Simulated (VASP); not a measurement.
All values below come from AM05 GGA, VASP's PBE PAW potentials (set 64) (plane waves; VASP).

A VASP calculation is set up with these files.

**INCAR**
```
# general
SYSTEM  = TiN
PREC    = Accurate
ENCUT   = 520
LREAL   = .False.
LASPH   = .True.

# electronic loop
EDIFF   = 1E-7
NELM    = 100
ALGO    = Normal
LMAXMIX = 4

# smearing
ISMEAR  = -5

# functional
GGA     = AM

# ions
ISIF    = 2

# output
LWAVE   = .False.
LCHARG  = .True.
LORBIT  = 11
NEDOS   = 601
```

KPOINTS:
```
Automatic mesh
0
Gamma
17 17 17
0 0 0
```

### POSCAR
```
TiN
1
    0.0000000000     2.1008707914     2.1008707914
    2.1008707914    -0.0000000000     2.1008707914
    2.1008707914     2.1008707914     0.0000000000
Ti N
1 1
Direct
  0.0000000000   0.0000000000   0.0000000000
  0.5000000000   0.5000000000   0.5000000000
```

POTCAR, in this order: Ti_sv N (PBE.64 set). Program: vasp_std.

Question: What does the run give for the energy per atom (σ→0), band gap (on the k-mesh)?

Answer: 
The energy per atom (σ→0) is -10.144 eV/atom. The band gap (on the k-mesh) is none (metal, semimetal or under 0.01 eV).

### OSZICAR
```
...
DAV:  11    -0.202884592598E+02    0.33388E-02   -0.14045E-02  4212   0.180E+00    0.105E-01
DAV:  12    -0.202884097294E+02    0.49530E-04   -0.89985E-04  6132   0.434E-01    0.387E-02
DAV:  13    -0.202884113774E+02   -0.16480E-05   -0.90569E-05  4868   0.137E-01    0.845E-03
DAV:  14    -0.202884111539E+02    0.22348E-06   -0.32771E-06  4556   0.204E-02    0.165E-03
DAV:  15    -0.202884114119E+02   -0.25801E-06   -0.25023E-07  4200   0.692E-03    0.181E-03
DAV:  16    -0.202884112890E+02    0.12286E-06   -0.33966E-08  2180   0.231E-03    0.660E-04
DAV:  17    -0.202884112465E+02    0.42573E-07   -0.63462E-09  2056   0.122E-03
   1 F= -.20288411E+02 E0= -.20288411E+02  d E =0.000000E+00
```

The compound is TiN in the rock salt structure. It was relaxed first. The electron count is odd and the run is not spin-polarised, which forces a metal.
